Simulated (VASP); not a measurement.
VASP runs on FeNi3 (space group Pm-3m) share one base input (PBEsol GGA, plane waves, VASP's PBE PAW potentials (set 64)) and change the settings named in each case.

### KPOINTS
```
Automatic mesh
0
Gamma
8 8 8
0 0 0
```

**POSCAR**
```
FeNi3
1.0
  3.4640820000   0.0000000000   0.0000000000
  0.0000000000   3.4640820000   0.0000000000
  0.0000000000   0.0000000000   3.4640820000
Fe Ni
1 3
Cart
  0.0000000000   0.0000000000   0.0000000000
  0.0000000000   1.7320410000   1.7320410000
  1.7320410000   0.0000000000   1.7320410000
  1.7320410000   1.7320410000   0.0000000000
```

### INCAR
```
! general
SYSTEM  = FeNi3
PREC    = Accurate
ENCUT   = 300
LREAL   = F
LASPH   = T

! electronic loop
EDIFF   = 1E-6
NELM    = 100
ALGO    = Normal
LMAXMIX = 4

! smearing
ISMEAR  = -1
SIGMA   = 0.1

! functional
GGA     = PS

! spin
ISPIN   = 2

! ions
ISIF    = 2

! output
LWAVE   = F
LCHARG  = F
LORBIT  = 11
```

POTCAR, in this order: Fe Ni (PBE.64 set). Program: vasp_std. The INCAR's line for the spin-polarised start is left out here.

Q: The input is changed, and against the base run the energy per atom (σ→0) rises by 1.172 eV/atom; the pressure falls by 250.33 GPa; the cell moment falls by 0.47 μB. Which change was made?
(A) ENCUT = 180
(B) ISYM = 0
(C) EDIFF = 1E-03
(D) IVDW = 11

A: A, ENCUT = 180

At this cut-off the stress carries a Pulay error, which pulls relaxed volumes low. The run has a spin-polarised start.

The structure comes from a computed database's FeNi3 entry; how it stands against other phases isn't given here. The cell was not relaxed at this level.
